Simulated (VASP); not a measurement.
RuRh (an interface model): relaxation of the atoms with PBE

The system is RuRh (an interface model).

```
CELL_PARAMETERS angstrom
2.71935 0.00000 0.00000
-1.35967 2.35502 0.00000
0.00000 0.00000 27.37628
ATOMIC_POSITIONS crystal
Ru 0.33333 0.66667 0.21917
Ru 0.66667 0.33333 0.29764
Ru 0.33333 0.66667 0.37611
Ru 0.66667 0.33333 0.45457
Rh 0.00000 0.00000 0.54041
Rh 0.66667 0.33333 0.62055
Rh 0.33333 0.66667 0.70069
Rh 0.00000 0.00000 0.78083
```

The cell was built by a generator and needn't be a form met in nature.

```yaml
Program: VASP 6.6.1
Task: relaxation of the atoms
Functional: PBE
Potentials_or_basis: VASP PAW PBE potentials, release 64 (Ru_pv, Rh_pv)
Cutoff: 520 eV
k_mesh: 14 × 14 × 1
Occupations: methfessel-paxton, width 0.1 eV
Spin: no spin polarisation
Dipole_correction: yes
Atoms_held_fixed_from_0: "[0]"
Further_INCAR_settings: ALGO = Fast; EDIFF = 1e-07; IBRION = 2; EDIFFG = -0.02; NSW = 90
```

| Quantity | Value |
| --- | --- |
| Energy gained by relaxing | 11.8 meV/atom |
| Ionic steps | 21 |
| Band gap on the k mesh | none (metal or under the smearing width) |

The path:
| step | energy change (eV) | largest force (eV/Å) | pressure (GPa) |
| --- | --- | --- | --- |
| 1 | 0.0000 | 0.8667 | -4.35 |
| 2 | -0.0488 | 0.5239 | -4.39 |
| 3 | -0.0547 | 0.4244 | -4.33 |
| 4 | -0.0547 | 0.4308 | -4.33 |
| 5 | -0.0573 | 0.4380 | -4.33 |
| 6 | -0.0596 | 0.4546 | -4.29 |
| 7 | -0.0614 | 0.4415 | -4.26 |
| 8 | -0.0662 | 0.4014 | -4.15 |
| 9 | -0.0732 | 0.3201 | -3.93 |
| 10 | -0.0769 | 0.3231 | -3.43 |
| 11 | -0.0797 | 0.3017 | -3.31 |
| 12 | -0.0860 | 0.2358 | -2.92 |
| 13 | -0.0891 | 0.1428 | -2.10 |
| 14 | -0.0896 | 0.1334 | -2.32 |
| 15 | -0.0916 | 0.0984 | -2.28 |
| 16 | -0.0929 | 0.1193 | -2.20 |
| 17 | -0.0936 | 0.0760 | -2.17 |
| 18 | -0.0938 | 0.0645 | -2.15 |
| 19 | -0.0941 | 0.0286 | -2.14 |
| 20 | -0.0941 | 0.0288 | -2.13 |
| 21 | -0.0942 | 0.0058 | -2.14 |

Final structure:
```
Ru Rh
1.0
     2.71935    0.00000    0.00000
    -1.35967    2.35502    0.00000
     0.00000    0.00000   27.37628
Ru Rh
4 4
Direct
  0.33333 0.66667 0.21917
  0.66667 0.33333 0.29478
  0.33333 0.66667 0.37322
  0.66667 0.33333 0.45180
  0.00000 0.00000 0.53242
  0.66667 0.33333 0.61400
  0.33333 0.66667 0.69359
  0.00000 0.00000 0.77251
```

Levels at points of the mesh, in eV from the Fermi level:
| k point | band 54 | band 55 | band 56 | band 57 | band 58 | band 59 | band 60 | band 61 |
| --- | --- | --- | --- | --- | --- | --- | --- | --- |
| (0.00, 0.00, 0.00) | -1.41 | -1.07 | -1.07 | -0.89 | -0.89 | -0.87 | -0.87 | -0.29 |
| (0.50, 0.00, 0.00) | 0.53 | 0.61 | 0.73 | 0.77 | 0.89 | 1.00 | 1.33 | 1.35 |

Wall time 110 min on 1 thread of Intel(R) Xeon(R) Platinum 8488C (Sapphire Rapids), with other jobs on the host, peak memory 0.45 GiB.
